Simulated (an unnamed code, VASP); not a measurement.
# C119N ((10,0) graphene nanotube bundle): VASP beside the unnamed code, part 2 of 2

Aim: how closely do two programs agree when they are given the same cell, functional and k mesh? Of the first pair: The structure shown is the start of the unnamed-code relaxation below; VASP solves that cell, so the two are compared at the walk's first step.

VASP 6.6.1 and the unnamed code.

So far. Step 3 (VASP: single point, PBE with D3(BJ), start cell, pair 1): The run ends at a pressure of 1.25 GPa, with forces up to 0.84 eV/Å.

## (6) VASP: single point, PBE with D3(BJ), relaxed atoms in a fixed cell, pair 2

Level of this step: PBE with D3(BJ); plane waves and PAW (C, N) (VASP).

The same cell, functional, mesh and smearing now go to VASP, with its own data sets.

Input file INCAR:

```
SYSTEM = C119N
PREC = Accurate
ENCUT = 520
EDIFF = 1E-06
NELM = 120
ISMEAR = -1
SIGMA = 0.025
LREAL = Auto
ALGO = Normal
GGA = PE
IVDW = 12
NBANDS = 336
LORBIT = 11
LWAVE = .FALSE.
LCHARG = .FALSE.
ISIF = 2
LASPH = .TRUE.
GGA_COMPAT = .FALSE.
KPAR = 4
```

Input file POSCAR:

```
C119N
1.0
   11.1304200000      0.0000000000      0.0000000000
   -5.5652100000      9.6392300000      0.0000000000
    0.0000000000      0.0000000000     12.7825300000
C N
119 1
Direct
    0.3768400000      0.0517200000      0.1111500000
    0.4071200000      0.1746400000      0.0559700000
[... 1 atom line left out ...]
    0.3530000000      0.3626900000      0.0549400000
[... 2 atom lines left out ...]
    0.2715300000      0.4074600000      0.1111700000
    0.1614600000      0.4090200000      0.0551100000
[... 2 atom lines left out ...]
    0.0361300000      0.3707600000      0.1105200000
[... 31 atom lines left out ...]
    0.3995700000      0.2821200000      0.4449700000
[... 1 atom line left out ...]
    0.4066400000      0.1738500000      0.6110200000
    0.3989300000      0.2811500000      0.5566800000
    0.2721500000      0.4083300000      0.4453400000
[... 1 atom line left out ...]
    0.3516900000      0.3612100000      0.6126000000
    0.2717100000      0.4076500000      0.5557300000
    0.0361100000      0.3705700000      0.4448100000
[... 1 atom line left out ...]
    0.1606000000      0.4065300000      0.6122500000
    0.0354100000      0.3693600000      0.5567000000
[... 2 atom lines left out ...]
    0.9071800000      0.2973700000      0.6110600000
[... 7 atom lines left out ...]
    0.5903900000      0.8250600000      0.6107500000
    0.6000000000      0.7190100000      0.5555300000
[... 2 atom lines left out ...]
    0.6483200000      0.6402400000      0.6108500000
[... 11 atom lines left out ...]
    0.3768000000      0.0504400000      0.7777800000
    0.4060400000      0.1731500000      0.7223800000
    0.3952200000      0.2779200000      0.7781400000
    0.3482400000      0.3570300000      0.7227800000
    0.4067600000      0.1737300000      0.9443200000
    0.3972300000      0.2789500000      0.8891300000
    0.1580800000      0.4014600000      0.7230000000
    0.3525000000      0.3616100000      0.9435500000
    0.2693700000      0.4040000000      0.8876700000
    0.0345400000      0.3650600000      0.7779000000
    0.9067700000      0.2966500000      0.7221800000
    0.1605300000      0.4076400000      0.9433200000
    0.0341800000      0.3667600000      0.8892700000
    0.7871300000      0.1968800000      0.7776400000
[... 1 atom line left out ...]
    0.9070900000      0.2973500000      0.9443700000
    0.7873000000      0.1967800000      0.8890100000
[... 1 atom line left out ...]
    0.5901300000      0.8248500000      0.7222500000
[... 2 atom lines left out ...]
    0.5996000000      0.7187500000      0.7774300000
    0.6478600000      0.6396900000      0.7220400000
    0.5904300000      0.8251000000      0.9441400000
    0.5999800000      0.7190000000      0.8889000000
    0.7310300000      0.5963900000      0.7775200000
[... 1 atom line left out ...]
    0.6485200000      0.6404100000      0.9442200000
    0.7311600000      0.5964900000      0.8887300000
[... 1 atom line left out ...]
    0.0934900000      0.6999400000      0.7221900000
[... 2 atom lines left out ...]
    0.2126600000      0.8011800000      0.7775300000
[... 4 atom lines left out ...]
    0.3766700000      0.0505200000      0.8890100000
    0.2682100000      0.4022100000      0.7782800000
```

Input file KPOINTS:

```
Automatic mesh
0
Gamma
2 2 1
0 0 0
```

The projector-augmented-wave data sets are C and N (PBE family, release 64).

Command:

```console
mpirun -np 16 vasp_std
```

Numbers of over 12 decimals in the logs are rounded to 6 here.

The program printed:

```text
[banner, memory and clock lines left out]
running   16 mpi-ranks, on    1 nodes
[...]
[... a notice as in an earlier step ...]

 LDA part: xc-table for (Slater+PW92), standard interpolation
 POSCAR, INCAR and KPOINTS ok, starting setup
[...]
entering main loop
       N       E                     dE             d eps       ncg     rms          rms(c)
DAV:   1     0.248626444932E+04    0.24863E+04   -0.23496E+05  2712   0.130E+03
DAV:   2    -0.880774704471E+03   -0.33670E+04   -0.31891E+04  3344   0.297E+02
DAV:   3    -0.115408970505E+04   -0.27332E+03   -0.26935E+03  3200   0.831E+01
DAV:   4    -0.116143298584E+04   -0.73433E+01   -0.73040E+01  3480   0.147E+01
[...]
DAV:  17    -0.108782027501E+04   -0.17288E-05   -0.12912E-06  2384   0.230E-03    0.137E-03
DAV:  18    -0.108782027610E+04   -0.10913E-05   -0.34884E-07  1944   0.120E-03    0.511E-04
DAV:  19    -0.108782027633E+04   -0.22769E-06   -0.74211E-08  1944   0.547E-04
   1 F= -.11025418E+04 E0= -.11025332E+04  d E =-.171728E-01
```

OUTCAR, selected parts (step 6):

```text
  FREE ENERGIE OF THE ION-ELECTRON SYSTEM (eV)
  ---------------------------------------------------
  free  energy   TOTEN  =     -1102.5418159550 eV

  energy  without entropy=    -1102.5246431334  energy(sigma->0) =    -1102.53322954
```

The run ends at a pressure of 1.10 GPa, with forces up to 0.045 eV/Å.

## (7) Differences

The largest component of a force difference here is 18 meV/Å. Where the cell holds vacuum, a pressure given here is an average over it and none of the material.

## (8) the unnamed code: relaxation, PBE with D3(BJ)

The two programs are compared at the cell with which this relaxation starts, whose forces are those of its first step.

The structure compared here is the start of the unnamed-code relaxation; VASP solves that cell, so the two are compared at the walk's first step.

Input file input.yaml:

```yaml
crystal:
  lattice:
    - [11.13042, 0.0, 0.0]
    - [-5.56521, 9.63923, 0.0]
    - [0.0, 0.0, 12.78253]
  atoms:
    - { symbol: C, position: [0.37865, 0.05042, 0.11094] }
    - { symbol: C, position: [0.40874, 0.17342, 0.05577] }
    - { symbol: C, position: [0.39803, 0.27879, 0.11091] }
    - { symbol: C, position: [0.34851, 0.35642, 0.05573] }
    - { symbol: C, position: [0.40859, 0.17342, 0.27758] }
    - { symbol: C, position: [0.39801, 0.27882, 0.2224] }
    - { symbol: C, position: [0.26627, 0.40043, 0.11091] }
    - { symbol: C, position: [0.15764, 0.40515, 0.05574] }
    - { symbol: C, position: [0.34856, 0.35651, 0.27757] }
    - { symbol: C, position: [0.2663, 0.40049, 0.22239] }
    - { symbol: C, position: [0.03332, 0.36991, 0.11092] }
    - { symbol: C, position: [0.9053, 0.29923, 0.05575] }
    - { symbol: C, position: [0.15771, 0.40528, 0.27757] }
    - { symbol: C, position: [0.03334, 0.36997, 0.22242] }
    - { symbol: C, position: [0.78603, 0.19864, 0.1109] }
    - { symbol: C, position: [0.68827, 0.07777, 0.05575] }
    - { symbol: C, position: [0.90532, 0.29934, 0.27759] }
    - { symbol: C, position: [0.78607, 0.19869, 0.22242] }
    - { symbol: C, position: [0.62142, 0.94954, 0.11093] }
    - { symbol: C, position: [0.59125, 0.82652, 0.05576] }
    - { symbol: C, position: [0.68834, 0.07783, 0.27759] }
    - { symbol: C, position: [0.62149, 0.94955, 0.22244] }
    - { symbol: C, position: [0.60182, 0.72109, 0.11092] }
    - { symbol: C, position: [0.65141, 0.6435, 0.05575] }
    - { symbol: C, position: [0.59132, 0.82652, 0.27759] }
    - { symbol: C, position: [0.6018, 0.72106, 0.22242] }
    - { symbol: C, position: [0.73378, 0.59965, 0.11092] }
    - { symbol: C, position: [0.84235, 0.59486, 0.05575] }
    - { symbol: C, position: [0.6514, 0.64347, 0.2776] }
    - { symbol: C, position: [0.73378, 0.59962, 0.22242] }
[... 13 lines left out ...]
    - { symbol: "N", position: [0.34854, 0.35653, 0.38908] }
[... 68 lines left out ...]
    - { symbol: C, position: [0.84238, 0.59489, 0.94426] }
    - { symbol: C, position: [0.96673, 0.63008, 0.88909] }
    - { symbol: C, position: [0.21397, 0.80131, 0.77756] }
    - { symbol: C, position: [0.31171, 0.92218, 0.72239] }
    - { symbol: C, position: [0.09474, 0.70079, 0.94425] }
    - { symbol: C, position: [0.21403, 0.80135, 0.88909] }
    - { symbol: C, position: [0.31188, 0.92221, 0.94424] }
    - { symbol: C, position: [0.37873, 0.05048, 0.88906] }
kpoints:
  mp_grid: { grid: [2, 2, 1] }
hamiltonian:
  xc: pbe
  dispersion: d3bj
scf:
  occupations: { method: fermi_dirac, width: 0.025 }
output:
  forces: true
  eigenvalues: true
relax:
  f_tol: 0.05
  max_steps: 90
```

Atom lines that are left out differ too.

Command:

```console
dft run input.yaml --threads 8 --pin off --max-ram 15872MiB --backend cpu --events-out ev --progress --plain --runs-dir out
```

The program printed:

```text
[...]
Crystal: 120 atoms, lattice volume = 1371.421 Å³
Basis set: ecut = 420 eV, 26869 PW (Γ), exchange–correlation on 150×150×180 points (8 copies of the dense FFT grid, shifted against one another)
Bands: 361, of which v1, the nominal top of the filled ones, is band 241 counted from 1 (240 counted from 0)
Symmetry: 1 space group operations
[...]
k-points: 4
[...]
- { symbol: C, position: [0.690700, 0.079138, 0.055727] }
    - { symbol: C, position: [0.908155, 0.298816, 0.277706] }
    - { symbol: C, position: [0.788768, 0.198970, 0.222416] }
    - { symbol: C, position: [0.621931, 0.950598, 0.111160] }
    - { symbol: C, position: [0.590977, 0.827287, 0.056026] }
[...]
- { symbol: N, position: [0.352570, 0.358434, 0.388165] }
[...]
- { symbol: C, position: [0.091470, 0.699994, 0.944309] }
    - { symbol: C, position: [0.210462, 0.801118, 0.889123] }
    - { symbol: C, position: [0.308662, 0.921917, 0.944141] }
    - { symbol: C, position: [0.376545, 0.050555, 0.888897] }
```

Run time: 1.8 min. Hardware: 8 threads of Arm Neoverse V2, shared host; peak memory 8.9 GiB.

## (9) VASP: single point, PBE with D3(BJ), start cell, pair 3

The same cell, functional, mesh and smearing now go to VASP, with its own data sets.

INCAR is that of step 6.

Input file POSCAR:

```
C119N
1.0
   11.1304200000      0.0000000000      0.0000000000
   -5.5652100000      9.6392300000      0.0000000000
    0.0000000000      0.0000000000     12.7825300000
C N
119 1
Direct
    0.3786462800      0.0504189650      0.1109404789
    0.4087355515      0.1734163413      0.0557714318
    0.3980274609      0.2787878285      0.1109091862
    0.3485083096      0.3564185106      0.0557323159
    0.4085918013      0.1734163413      0.2775819810
    0.3980070847      0.2788189513      0.2223972875
    0.2662663003      0.4004261751      0.1109091862
    0.1576423155      0.4051464692      0.0557401391
    0.3485639782      0.3565118791      0.2775663347
    0.2662974231      0.4004884208      0.2223894644
[... 2 atom lines left out ...]
    0.1577097483      0.4052813347      0.2775663347
    0.0333361883      0.3699673107      0.2224207571
[... 2 atom lines left out ...]
    0.9053194630      0.2993392626      0.2775898042
[... 7 atom lines left out ...]
    0.5913207150      0.8265183007      0.2775898042
    0.6017986364      0.7210638194      0.2224207571
[... 2 atom lines left out ...]
    0.6514014269      0.6434746344      0.2775976274
    0.7337841340      0.5996225840      0.2224207571
[... 8 atom lines left out ...]
    0.3117049429      0.9221587201      0.2776210969
    0.3785512490      0.0504085907      0.2224520498
    0.3783909199      0.0504293393      0.4442313063
    0.4085468794      0.1734163413      0.3890700824
    0.3979777242      0.2788500741      0.4442391295
    0.4085700353      0.1734267156      0.6108884548
    0.3979777242      0.2788500741      0.5557428772
    0.2663313257      0.4005921635      0.4442469527
    0.1577087308      0.4053332061      0.3890779055
    0.3485487892      0.3565533762      0.6108962780
    0.2663379027      0.4006232863      0.5557272308
    0.0333573093      0.3700814277      0.4442625990
    0.9053146483      0.2994015082      0.3890935519
    0.1577460583      0.4053539546      0.6109275707
    0.0333700909      0.3700710534      0.5557663467
[... 5 atom lines left out ...]
    0.5913452608      0.8265494236      0.3891091983
[... 2 atom lines left out ...]
    0.6018681041      0.7210949422      0.4442782454
    0.6514245828      0.6434850087      0.3891013751
[... 1 atom line left out ...]
    0.6018988545      0.7210845680      0.5557428772
    0.7337581983      0.5995707126      0.4442625990
    0.8423019686      0.5947259273      0.3890779055
    0.6514605204      0.6434850087      0.6109275707
    0.7337941358      0.5995707126      0.5557819931
[... 5 atom lines left out ...]
    0.3115933330      0.9221690944      0.3891013751
[... 3 atom lines left out ...]
    0.3783767484      0.0504189650      0.5557272308
[... 1 atom line left out ...]
    0.4086598791      0.1734267156      0.7223922025
[... 1 atom line left out ...]
    0.3485549938      0.3565118791      0.7224078488
[... 3 atom lines left out ...]
    0.1577097483      0.4052813347      0.7224313184
[... 32 atom lines left out ...]
    0.3485384149      0.3565326276      0.3890779055
```

KPOINTS is that of step 6.

Command:

```console
mpirun -np 16 vasp_std
```

The program printed:

```text
[... set-up lines as in an earlier step ...]
 entering main loop
       N       E                     dE             d eps       ncg     rms          rms(c)
DAV:   1     0.248769307780E+04    0.24877E+04   -0.23497E+05  2712   0.130E+03
DAV:   2    -0.879569556699E+03   -0.33673E+04   -0.31888E+04  3328   0.298E+02
DAV:   3    -0.115426209389E+04   -0.27469E+03   -0.27067E+03  3224   0.833E+01
DAV:   4    -0.116167490403E+04   -0.74128E+01   -0.73745E+01  3488   0.148E+01
[...]
DAV:  17    -0.108774887458E+04   -0.14791E-05   -0.14276E-06  2456   0.235E-03    0.160E-03
DAV:  18    -0.108774887576E+04   -0.11793E-05   -0.43489E-07  1960   0.132E-03    0.570E-04
DAV:  19    -0.108774887602E+04   -0.25826E-06   -0.94066E-08  1944   0.612E-04
   1 F= -.11024604E+04 E0= -.11024561E+04  d E =-.867461E-02
```

OUTCAR, selected parts (step 9):

```text
  FREE ENERGIE OF THE ION-ELECTRON SYSTEM (eV)
  ---------------------------------------------------
  free  energy   TOTEN  =     -1102.4604441798 eV

  energy  without entropy=    -1102.4517695733  energy(sigma->0) =    -1102.45610688
```

The run ends at a pressure of 1.25 GPa, with forces up to 0.83 eV/Å.

## (10) Comparison

Forces on 10 of the 120 atoms, those with the largest forces and the largest differences (eV/Å; atoms numbered as in POSCAR):

```csv
atom,"unnamed code x, y, z","VASP x, y, z"
C4,"0.055, 0.078, -0.429","0.061, 0.088, -0.428"
C8,"-0.047, 0.002, 0.041","-0.061, 0.011, 0.047"
C9,"0.006, 0.019, 0.753","0.010, 0.031, 0.749"
C45,"-0.138, 0.273, -0.737","-0.129, 0.281, -0.738"
C48,"0.122, 0.203, 0.774","0.129, 0.212, 0.770"
C49,"0.329, 0.034, -0.755","0.332, 0.047, -0.754"
C83,"0.073, 0.094, -0.679","0.076, 0.104, -0.674"
C92,"-0.043, -0.026, 0.012","-0.056, -0.017, 0.007"
C97,"0.007, -0.007, -0.004","-0.006, -0.005, 0.005"
N120,"0.045, 0.042, -0.516","0.050, 0.045, -0.520"
```

The forces differ by 7.9 meV/Å r.m.s., which is 5.7 % of the r.m.s. force of 0.139 eV/Å (both taken over all components). Where the cell holds vacuum, a pressure given here is an average over it and none of the material.

## (11) Summary of results

```
r.m.s. force difference (single point, PBE with D3(BJ), start cell, pair 1)                    : 8.0 meV/Å
r.m.s. force difference (single point, PBE with D3(BJ), relaxed atoms in a fixed cell, pair 2) : 8.0 meV/Å
r.m.s. force difference (single point, PBE with D3(BJ), start cell, pair 3)                    : 7.9 meV/Å
```

**Reading.** The r.m.s. force difference is 8.0 meV/Å (single point, PBE with D3(BJ), relaxed atoms in a fixed cell, pair 2), within the 12 meV/Å picked in this series as the mark of a large difference. VASP runs on this material, other cells and data sets included, that failed, so that no pair exists: single point, PBE (timeout). Such differences can come from data sets, numerical settings and the points named under the comparisons, not from the functional's error against experiment.

[Lines on the potential files, build, host, timing and source positions are cut from VASP's logs without a mark.]

[Logs are printed without paths, hosts, clocks, repeated set-up lines and the standing remarks that a program may print on its own settings, such as how far it seeks lower states.]

[Hosts, paths, dates, database ids (printed as entryN), source tags and the programs' standing remarks are cut or masked in the printed files.]

[VASP runs that did not converge can be left out without a line of their own.]
